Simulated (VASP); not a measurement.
# Na3SCl (Pm-3m) in VASP: notebook

The runs below take Na3SCl through single point, relaxation of cell and atoms, with PBEsol.

All numbers are computed with VASP 6.6.1; they aren't measurements. Logs are shortened: lines on timing, memory, paths and dates and some standing lists are left out, and cuts for length are marked.

**1. The structure**

It takes space group Pm-3m (No. 221, cubic). Conventional cell: a = 5.172 Å, b = 5.172 Å, c = 5.172 Å, α = 90.00°, β = 90.00°, γ = 90.00°. Cl (site symmetry m-3m) is surrounded by 12 Na at 3.66 Å. S (site symmetry m-3m) is surrounded by 6 Na at 2.59 Å. Na (site symmetry 4/mmm) has 2 S at 2.59 Å as nearest neighbours.

The cell was built by a generator and needn't be a form met in nature.

**2. Single point, PBEsol**

INCAR reads:

```
ALGO     = Normal         # electronic algorithm
EDIFF    = 1E-6           # SCF threshold, eV
ENCUT    = 520            # plane-wave cutoff, eV
GGA      = PS             # functional
ISIF     = 2              # what is computed and relaxed
ISMEAR   = 0              # smearing method
LASPH    = T              # aspherical terms in the spheres
LCHARG   = F              # write CHGCAR
LREAL    = F              # projectors in reciprocal space
LWAVE    = F              # write WAVECAR
NBANDS   = 25             # bands
NELM     = 100            # most SCF steps
PREC     = Accurate       # precision mode
SIGMA    = 0.02           # smearing width, eV
```

KPOINTS reads:

```
k-points
0
Gamma
  4 4 4
```

POSCAR reads:

```
Na3SCl
1.0
    5.1722348928      0.0000000000      0.0000000000
    0.0000000000      5.1722348928      0.0000000000
    0.0000000000      0.0000000000      5.1722348928
Cl S Na
1 1 3
Direct
    0.0000000000      0.0000000000      0.0000000000
    0.5000000000      0.5000000000      0.5000000000
    0.5000000000      0.5000000000      0.0000000000
    0.5000000000      0.0000000000      0.5000000000
    0.0000000000      0.5000000000      0.5000000000
```

Potentials or basis: VASP PAW PBE potentials, release 64 (Cl, S, Na_pv).

Launch:

```console
$ cat potpaw_PBE.64/Cl/POTCAR potpaw_PBE.64/S/POTCAR potpaw_PBE.64/Na_pv/POTCAR > POTCAR
$ mpirun -np 1 vasp_std > vasp.out
```

OUTCAR:

```text
EDIFF = 1E-6
   ENCUT = 520
   GGA = PS
   ISIF = 2
   ISMEAR = 0
   LASPH = T
   LREAL = F
   NELM = 100
   PREC = Accurate

 ion  position               nearest neighbor table
   1  0.000  0.000  0.000-
   2  0.500  0.500  0.500-   3 2.59   4 2.59   5 2.59   3 2.59   4 2.59   5 2.59
   3  0.500  0.500  0.000-   2 2.59   2 2.59
   4  0.500  0.000  0.500-   2 2.59   2 2.59
   5  0.000  0.500  0.500-   2 2.59   2 2.59

  LATTYP: Found a simple cubic cell.
 ALAT       =     5.1722348928

  Lattice vectors:

 A1 = (   5.1722348928,   0.0000000000,   0.0000000000)
 A2 = (   0.0000000000,   5.1722348928,   0.0000000000)
 A3 = (   0.0000000000,   0.0000000000,   5.1722348928)

Analysis of symmetry for initial positions (statically):
=====================================================================
 Subroutine PRICEL returns:
 Original cell was already a primitive cell.

 Routine SETGRP: Setting up the symmetry group for a
 simple cubic supercell.

 Subroutine GETGRP returns: Found 48 space group operations
 (whereof 48 operations were pure point group operations)
 out of a pool of 48 trial point group operations.

The static configuration has the point symmetry O_h .

Analysis of symmetry for dynamics (positions and initial velocities):
=====================================================================
 Subroutine PRICEL returns:
 Original cell was already a primitive cell.

 Routine SETGRP: Setting up the symmetry group for a
 simple cubic supercell.

 Subroutine GETGRP returns: Found 48 space group operations
 (whereof 48 operations were pure point group operations)
 out of a pool of 48 trial point group operations.

The dynamic configuration has the point symmetry O_h .

 Subroutine INISYM returns: Found 48 space group operations
 (whereof 48 operations are pure point group operations),
 and found     1 'primitive' translations

----------------------------------------------------------------------------------------

                                     Primitive cell

  volume of cell :     138.3677

  direct lattice vectors                    reciprocal lattice vectors
     5.172234893  0.000000000  0.000000000     0.193340020  0.000000000  0.000000000
     0.000000000  5.172234893  0.000000000     0.000000000  0.193340020  0.000000000
     0.000000000  0.000000000  5.172234893     0.000000000  0.000000000  0.193340020

  length of vectors
     5.172234893  5.172234893  5.172234893     0.193340020  0.193340020  0.193340020

  position of ions in fractional coordinates (direct lattice)
     0.000000000  0.000000000  0.000000000
     0.500000000  0.500000000  0.500000000
     0.500000000  0.500000000  0.000000000
     0.500000000  0.000000000  0.500000000
     0.000000000  0.500000000  0.500000000

  ion indices of the primitive-cell ions
   primitive index   ion index
                 1           1
                 2           2
                 3           3
                 4           4
                 5           5

----------------------------------------------------------------------------------------

 KPOINTS: k-points

Automatic generation of k-mesh.
 Grid dimensions read from file:
 generate k-points for:    4    4    4

 Generating k-lattice:

  Cartesian coordinates                     Fractional coordinates (reciprocal lattice)
     0.048335005  0.000000000  0.000000000     0.250000000  0.000000000  0.000000000
     0.000000000  0.048335005  0.000000000     0.000000000  0.250000000  0.000000000
     0.000000000  0.000000000  0.048335005     0.000000000  0.000000000  0.250000000

  Length of vectors
     0.048335005  0.048335005  0.048335005

  Shift w.r.t. Gamma in fractional coordinates (k-lattice)
     0.000000000  0.000000000  0.000000000

 Subroutine IBZKPT returns following result:
 ===========================================

 Found     10 irreducible k-points:

 Following reciprocal coordinates:
            Coordinates               Weight
  0.000000  0.000000  0.000000      1.000000
  0.250000  0.000000  0.000000      6.000000
  0.500000  0.000000  0.000000      3.000000
  0.250000  0.250000  0.000000     12.000000
  0.500000  0.250000  0.000000     12.000000
  0.500000  0.500000  0.000000      3.000000
  0.250000  0.250000  0.250000      8.000000
  0.500000  0.250000  0.250000     12.000000
  0.500000  0.500000  0.250000      6.000000
  0.500000  0.500000  0.500000      1.000000
   k-points           NKPTS =     10   k-points in BZ     NKDIM =     10   number of bands    NBANDS=     25
   number of dos      NEDOS =    301   number of ions     NIONS =      5
   total plane-waves  NPLWV =  64000
   dimension x,y,z NGX =    40 NGY =   40 NGZ =   40
   dimension x,y,z NGXF=    80 NGYF=   80 NGZF=   80
   ions per type =               1   1   3
   NGX,Y,Z   is equivalent  to a cutoff of  12.86, 12.86, 12.86 a.u.
   NGXF,Y,Z  is equivalent  to a cutoff of  25.71, 25.71, 25.71 a.u.
 SYSTEM =  unknown system
   PREC   = accura    normal or accurate (medium, high low for compatibility)
   ISTART =      0    job   : 0-new  1-cont  2-samecut
   ICHARG =      2    charge: 1-file 2-atom 10-const
   ISPIN  =      1    spin polarized calculation?
   LNONCOLLINEAR =      F non collinear calculations
   LSORBIT =      F    spin-orbit coupling
   LASPH  =      T    aspherical Exc in radial PAW
   ENCUT  =  520.0 eV  38.22 Ry    6.18 a.u.   9.62  9.62  9.62*2*pi/ulx,y,z
   NELM   =    100;   NELMIN=  2; NELMDL= -5     # of ELM steps
   EDIFF  = 0.1E-05   stopping-criterion for ELM
   LREAL  =      F    real-space projection
   EDIFFG = 0.1E-04   stopping-criterion for IOM
   NSW    =      0    number of steps for IOM
   IBRION =     -1    ionic relax: 0-MD 1-quasi-New 2-CG
   NFREE  =      0    steps in history (QN), initial steepest desc. (CG)
   ISIF   =      2    stress and relaxation
   ISYM   =      2    0-nonsym 1-usesym 2-fastsym
   POTIM  = 0.5000    time-step for ionic-motion
   TEBEG  =    0.0;   TEEND  =   0.0 temperature during run
   PSTRESS=    0.0 pullay stress
   NELECT =      34.0000    total number of electrons
   NUPDOWN=      -1.0000    fix difference up-down
   EMIN   =  10.00;   EMAX   =-10.00  energy-range for DOS
   EFERMI =   0.00;   METHOD = LEGACY
   ISMEAR =     0;   SIGMA  =   0.02  broadening in eV -4-tet -1-fermi 0-gaus
   EFERMI_NEDOS =   21; number of points for ismear=-14 and -15
   IALGO  =     38    algorithm
   IMIX   =      4    mixing-type and parameters
     AMIX     =   0.40;   BMIX     =  1.00
     AMIX_MAG =   1.60;   BMIX_MAG =  1.00
  volume/ion in A,a.u.               =      27.67       186.75
  Fermi-wavevector in a.u.,A,eV,Ry     =   1.025391  1.937708 14.305533  1.051427
  Thomas-Fermi vector in A             =   2.159229
   LORBIT       =      0    0 simple, 1 ext, 2 COOP (PROOUT), +10 PAW based schemes
   GGA     = PS    functional components
   LHFCALC =     F    Hartree Fock is set to
   AEXX    =    0.0000 exact exchange contribution
   IVDW    =     0    specifies the selected vdW correction
   LEPSILON=     F    determine dielectric tensor
   LRPA    =     F    only Hartree local field effects (RPA)
 non-spin polarized calculation
 Gauss-broadening in eV      SIGMA  =   0.02
  energy-cutoff  :      520.00
  volume of cell :      138.37
 maximum number of plane-waves:      3764
 NGX is ok and might be reduce to    40
   NGX = 19   NGY = 19   NGZ = 19

 number of electron      34.0000065 magnetization

 Free energy of the ion-electron system (eV)
  ---------------------------------------------------
  ext. energy  EPLUGINS =         0.00000000
  ---------------------------------------------------
  free energy    TOTEN  =       -16.43952656 eV

  energy without entropy =      -16.43952656  energy(sigma->0) =      -16.43952656

 E-fermi :  -0.7074     XC(G=0):  -7.2633

 val. band max:       -0.8706986001   @ k =   0.0000   0.0000   0.0000
 cond. band min:       1.7954509684   @ k =   0.0000   0.0000   0.0000
 fundamental gap:      2.6661495685
 Fermi energy:        -0.7073828352

 k-point     1 :       0.0000    0.0000    0.0000
  band No.  band energies     occupation
      1     -22.8618      2.00000
      2     -22.8618      2.00000
      3     -22.8618      2.00000
      4     -22.8534      2.00000
      5     -22.8534      2.00000
      6     -22.8534      2.00000
[... 17 lines left out ...]
     24       8.3405      0.00000
     25       8.3405      0.00000

 k-point     2 :       0.2500    0.0000    0.0000
  band No.  band energies     occupation
      1     -22.8605      2.00000
      2     -22.8602      2.00000
      3     -22.8602      2.00000
      4     -22.8542      2.00000
      5     -22.8542      2.00000
      6     -22.8536      2.00000
[... 17 lines left out ...]
     24       7.9094      0.00000
     25       7.9663      0.00000

 k-point     3 :       0.5000    0.0000    0.0000
  band No.  band energies     occupation
      1     -22.8591      2.00000
      2     -22.8576      2.00000
      3     -22.8576      2.00000
      4     -22.8559      2.00000
      5     -22.8559      2.00000
      6     -22.8537      2.00000
[... 17 lines left out ...]
     24       7.6625      0.00000
     25       7.6625      0.00000

 k-point     4 :       0.2500    0.2500    0.0000
  band No.  band energies     occupation
      1     -22.8640      2.00000
      2     -22.8589      2.00000
      3     -22.8577      2.00000
      4     -22.8562      2.00000
      5     -22.8546      2.00000
      6     -22.8493      2.00000
[... 17 lines left out ...]
     24       6.9699      0.00000
     25       9.0078      0.00000

 k-point     5 :       0.5000    0.2500    0.0000
  band No.  band energies     occupation
      1     -22.8656      2.00000
      2     -22.8571      2.00000
      3     -22.8568      2.00000
      4     -22.8564      2.00000
      5     -22.8559      2.00000
      6     -22.8469      2.00000
[... 17 lines left out ...]
     24       7.7941      0.00000
     25       8.0295      0.00000

 k-point     6 :       0.5000    0.5000    0.0000
  band No.  band energies     occupation
      1     -22.8693      2.00000
      2     -22.8564      2.00000
      3     -22.8564      2.00000
      4     -22.8559      2.00000
      5     -22.8559      2.00000
      6     -22.8433      2.00000
[... 17 lines left out ...]
     24       9.5108      0.00000
     25       9.5193      0.00000

 k-point     7 :       0.2500    0.2500    0.2500
  band No.  band energies     occupation
      1     -22.8650      2.00000
      2     -22.8623      2.00000
      3     -22.8623      2.00000
      4     -22.8507      2.00000
      5     -22.8507      2.00000
      6     -22.8484      2.00000
[... 17 lines left out ...]
     24       8.7705      0.00000
     25       8.7705      0.00000

 k-point     8 :       0.5000    0.2500    0.2500
  band No.  band energies     occupation
      1     -22.8661      2.00000
      2     -22.8647      2.00000
      3     -22.8631      2.00000
      4     -22.8501      2.00000
      5     -22.8477      2.00000
      6     -22.8464      2.00000
[... 17 lines left out ...]
     24       8.7111      0.00000
     25       9.2637      0.00000

 k-point     9 :       0.5000    0.5000    0.2500
  band No.  band energies     occupation
      1     -22.8692      2.00000
      2     -22.8653      2.00000
      3     -22.8653      2.00000
      4     -22.8470      2.00000
      5     -22.8470      2.00000
      6     -22.8433      2.00000
[... 17 lines left out ...]
     24       8.7754      0.00000
     25       9.4088      0.00000

 k-point    10 :       0.5000    0.5000    0.5000
  band No.  band energies     occupation
      1     -22.8691      2.00000
      2     -22.8691      2.00000
      3     -22.8691      2.00000
      4     -22.8433      2.00000
      5     -22.8433      2.00000
      6     -22.8433      2.00000
[... 17 lines left out ...]
     24       7.6665      0.00000
     25       8.3522      0.00000

------------------------ aborting loop because EDIFF is reached ----------------------------------------

  FORCE on cell =-STRESS in cart. coord.  units (eV):
  Direction    XX          YY          ZZ          XY          YZ          ZX
  --------------------------------------------------------------------------------------
  -------------------------------------------------------------------------------------
  Total        0.0443784      0.0443784      0.0443784      0.0000000      0.0000000      0.0000000
  in kB        0.5138628      0.5138628      0.5138628      0.0000000      0.0000000      0.0000000
  external PRESSURE =       0.5138628 kB  Pullay stress =       0.0000000 kB

 VOLUME and BASIS-vectors are now :
 -----------------------------------------------------------------------------
  energy-cutoff  :      520.00
  volume of cell :      138.37
      direct lattice vectors                 reciprocal lattice vectors
     5.172234893  0.000000000  0.000000000     0.193340020  0.000000000  0.000000000
     0.000000000  5.172234893  0.000000000     0.000000000  0.193340020  0.000000000
     0.000000000  0.000000000  5.172234893     0.000000000  0.000000000  0.193340020

 POSITION                                       TOTAL-FORCE (eV/Angst)
 -----------------------------------------------------------------------------------
      0.00000      0.00000      0.00000         0.000000      0.000000      0.000000
      2.58612      2.58612      2.58612         0.000000      0.000000      0.000000
      2.58612      2.58612      0.00000         0.000000      0.000000      0.000000
      2.58612      0.00000      2.58612         0.000000      0.000000      0.000000
      0.00000      2.58612      2.58612         0.000000      0.000000      0.000000
 -----------------------------------------------------------------------------------
    total drift:                               -0.000000      0.000000     -0.000000

  FREE ENERGIE OF THE ION-ELECTRON SYSTEM (eV)
  ---------------------------------------------------
  free  energy   TOTEN  =       -16.4395265646 eV

  energy  without entropy=      -16.4395265646  energy(sigma->0) =      -16.43952656
```

Run time: 15 s. Hardware: 1 thread of Intel Xeon 6975P-C (Granite Rapids), shared host; peak memory 0.24 GiB.

Results:

| Quantity | Value |
| --- | --- |
| Free energy | -16.4395 eV |
| Pressure | 0.1 GPa |
| Band gap on the k mesh | 2.67 eV, direct |

Levels at points of the mesh, in eV from the valence-band top:
| k point | band 14 | band 15 | band 16 | band 17 | band 18 | band 19 | band 20 | band 21 |
| --- | --- | --- | --- | --- | --- | --- | --- | --- |
| (0.00, 0.00, 0.00) | -1.21 | 0.00 | 0.00 | 0.00 | 2.67 | 5.57 | 5.57 | 8.38 |
| (0.50, 0.00, 0.00) | -1.08 | -0.81 | -0.14 | -0.14 | 4.91 | 4.95 | 6.63 | 7.42 |
| (0.50, 0.50, 0.00) | -1.05 | -0.26 | -0.26 | -0.10 | 4.53 | 5.30 | 6.79 | 6.79 |
| (0.50, 0.50, 0.50) | -1.33 | -0.66 | -0.66 | -0.66 | 5.97 | 5.97 | 5.97 | 7.15 |

Caveat: the PAW data sets were made with another functional, which shifts forces and pressure a little.

[end of part 1 of 2]
